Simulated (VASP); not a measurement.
A VASP calculation is set up with these files.

### POSCAR
```
CoAl
1
    2.9172000000     0.0000000000     0.0000000000
    0.0000000000     2.9172000000     0.0000000000
    0.0000000000     0.0000000000     2.9172000000
Al Co
1 1
Direct
  0.5000000000   0.5000000000   0.5000000000
  0.0000000000   0.0000000000   0.0000000000
```

File KPOINTS:
```
Automatic mesh
0
Gamma
9 9 9
0 0 0
```

**INCAR**
```
SYSTEM = CoAl
PREC = Accurate
ENCUT = 180
EDIFF = 1E-6
NELM = 100
ALGO = Normal
LREAL = .FALSE.
LASPH = .TRUE.
ISMEAR = 1
SIGMA = 0.1
GGA = PE
LMAXMIX = 4
LWAVE = .FALSE.
LCHARG = .FALSE.
ISIF = 3
IBRION = 2
NSW = 40
EDIFFG = -0.01
```

POTCAR, in this order: Al Co (PBE.64 set). Program: vasp_std.

Output

File standard output:
```
...
DAV:   6    -0.125394319579E+02   -0.66993E-05   -0.38653E-05   716   0.499E-02    0.164E-02
DAV:   7    -0.125394298104E+02    0.21474E-05   -0.43872E-06   594   0.253E-02    0.476E-03
DAV:   8    -0.125394293452E+02    0.46529E-06   -0.26164E-07   354   0.380E-03
   4 F= -.12539429E+02 E0= -.12539428E+02  d E =-.172045E+01
 curvature:  -0.04 expect dE=-0.313E-01 dE for cont linesearch -0.313E-01
 ZBRENT: interpolating
 opt :   0.1743  next Energy=   -12.612912 (dE=-0.179E+01)
 bond charge predicted
       N       E                     dE             d eps       ncg     rms          rms(c)
DAV:   1    -0.129598889200E+02   -0.42046E+00   -0.52808E+00   740   0.304E+01    0.542E+00
DAV:   2    -0.132070070663E+02   -0.24712E+00   -0.10818E+01   758   0.377E+01    0.577E+00
DAV:   3    -0.126303648279E+02    0.57664E+00   -0.42226E+00   756   0.234E+01    0.688E-01
DAV:   4    -0.126216500153E+02    0.87148E-02   -0.18756E-02   708   0.106E+00    0.326E-01
DAV:   5    -0.126201021840E+02    0.15478E-02   -0.63701E-03   844   0.749E-01    0.440E-02
DAV:   6    -0.126201199022E+02   -0.17718E-04   -0.89917E-05   728   0.763E-02    0.303E-02
DAV:   7    -0.126201146288E+02    0.52734E-05   -0.13321E-05   748   0.451E-02    0.114E-02
DAV:   8    -0.126201128943E+02    0.17345E-05   -0.20975E-06   350   0.146E-02    0.194E-03
DAV:   9    -0.126201128665E+02    0.27829E-07   -0.14312E-07   350   0.315E-03
   5 F= -.12620113E+02 E0= -.12620077E+02  d E =-.180113E+01
 curvature:  -0.09 expect dE=-0.190E-03 dE for cont linesearch -0.190E-03
 ZBRENT: interpolating
 opt :   0.1778  next Energy=   -12.620310 (dE=-0.180E+01)
 bond charge predicted
       N       E                     dE             d eps       ncg     rms          rms(c)
DAV:   1    -0.126233637706E+02   -0.32509E-02   -0.51447E-02   738   0.307E+00    0.502E-01
DAV:   2    -0.126247566980E+02   -0.13929E-02   -0.92240E-02   760   0.347E+00    0.517E-01
DAV:   3    -0.126203224748E+02    0.44342E-02   -0.33360E-02   758   0.212E+00    0.803E-02
DAV:   4    -0.126202043739E+02    0.11810E-03   -0.22679E-04   712   0.131E-01    0.133E-02
DAV:   5    -0.126202031236E+02    0.12503E-05   -0.87872E-06   746   0.278E-02    0.637E-03
DAV:   6    -0.126202024848E+02    0.63883E-06   -0.22424E-07   352   0.518E-03
   6 F= -.12620202E+02 E0= -.12620163E+02  d E =-.180122E+01
 curvature:  -0.10 expect dE=-0.122E-03 dE for cont linesearch -0.122E-03
 ZBRENT: accuracy reached
 trial: gam= 0.00000 g(F)=  0.115E-67 g(S)=  0.126E-02 ort =-0.162E+00 (trialstep = 0.836E+00)
 search vector abs. value=  0.126E-02
 bond charge predicted
       N       E                     dE             d eps       ncg     rms          rms(c)
DAV:   1    -0.126286689881E+02   -0.84659E-02   -0.15401E-01   738   0.529E+00    0.862E-01
DAV:   2    -0.126329783256E+02   -0.43093E-02   -0.27898E-01   760   0.598E+00    0.906E-01
DAV:   3    -0.126195525798E+02    0.13426E-01   -0.10003E-01   758   0.365E+00    0.140E-01
DAV:   4    -0.126191814873E+02    0.37109E-03   -0.61185E-04   704   0.214E-01    0.273E-02
DAV:   5    -0.126191753008E+02    0.61864E-05   -0.35072E-05   930   0.561E-02    0.112E-02
DAV:   6    -0.126191767610E+02   -0.14602E-05   -0.72222E-07   410   0.903E-03    0.329E-03
DAV:   7    -0.126191764931E+02    0.26786E-06   -0.77807E-08   350   0.317E-03
   7 F= -.12619176E+02 E0= -.12619143E+02  d E =0.102599E-02
 trial-energy change:    0.001026  1 .order    0.001022   -0.001053    0.003097
 step:   0.2121(harm=  0.2121)  dis= 0.00000  next Energy=   -12.620336 (dE=-0.134E-03)
 bond charge predicted
       N       E                     dE             d eps       ncg     rms          rms(c)
DAV:   1    -0.126255846385E+02   -0.64079E-02   -0.85314E-02   738   0.394E+00    0.646E-01
DAV:   2    -0.126279227518E+02   -0.23381E-02   -0.15347E-01   760   0.447E+00    0.668E-01
DAV:   3    -0.126205344422E+02    0.73883E-02   -0.55678E-02   758   0.273E+00    0.103E-01
DAV:   4    -0.126203366775E+02    0.19776E-03   -0.38020E-04   708   0.170E-01    0.169E-02
DAV:   5    -0.126203346356E+02    0.20419E-05   -0.14320E-05   804   0.353E-02    0.815E-03
DAV:   6    -0.126203338677E+02    0.76792E-06   -0.35857E-07   364   0.647E-03
   8 F= -.12620334E+02 E0= -.12620296E+02  d E =-.131383E-03
 curvature:  -0.11 expect dE=-0.427E-10 dE for cont linesearch -0.427E-10
 trial: gam=-0.00057 g(F)=  0.496E-68 g(S)=  0.403E-09 ort = 0.713E-06 (trialstep = 0.711E+00)
 search vector abs. value=  0.100E-09
 reached required accuracy - stopping structural energy minimisation
```

File OUTCAR:
```
------------------------ aborting loop because EDIFF is reached ----------------------------------------
  FORCE on cell =-STRESS in cart. coord.  units (eV):
  Direction    XX          YY          ZZ          XY          YZ          ZX
  --------------------------------------------------------------------------------------
  Total        0.0000746      0.0000746      0.0000746      0.0000000      0.0000000     -0.0000000
  in kB        0.0060319      0.0060319      0.0060319      0.0000000      0.0000000     -0.0000000
  external PRESSURE =       0.0060319 kB  Pullay stress =       0.0000000 kB
  volume of cell :       19.83
      direct lattice vectors                 reciprocal lattice vectors
     2.706538560 -0.000000000  0.000000000     0.369475615  0.000000000  0.000000000
    -0.000000000  2.706538560  0.000000000     0.000000000  0.369475615  0.000000000
    -0.000000000 -0.000000000  2.706538560    -0.000000000 -0.000000000  0.369475615
 POSITION                                       TOTAL-FORCE (eV/Angst)
 -----------------------------------------------------------------------------------
      1.35327      1.35327      1.35327         0.000000     -0.000000      0.000000
     -0.00000     -0.00000      0.00000        -0.000000      0.000000      0.000000
 -----------------------------------------------------------------------------------
    total drift:                               -0.000000     -0.000000     -0.000000
  FREE ENERGIE OF THE ION-ELECTRON SYSTEM (eV)
  ---------------------------------------------------
  free  energy   TOTEN  =       -12.6203338677 eV

  energy  without entropy=      -12.6202209431  energy(sigma->0) =      -12.62029623

 reached required accuracy - stopping structural energy minimisation
```
(Selected blocks of OUTCAR.)

**Question.** From input and log, find the fault in this run and mend it.

**Answer.** The cause: ENCUT is too low for a cell relaxation, so Pulay stress biases the volume. The run ends without an error. Against the sound run, the energy per atom (σ→0) falls by 0.312 eV/atom; the volume drops by 14 %. To mend it, set ENCUT = 400.

The mended run (PBE GGA, plane waves, VASP's PBE PAW potentials (set 64)) converges, and its OSZICAR ends with
```
   3 F= -.11995790E+02 E0= -.11995974E+02  d E =-.606458E-01
```

The compound is CoAl in the CsCl type structure. The run is not spin-polarised, so no magnetic state was tried.
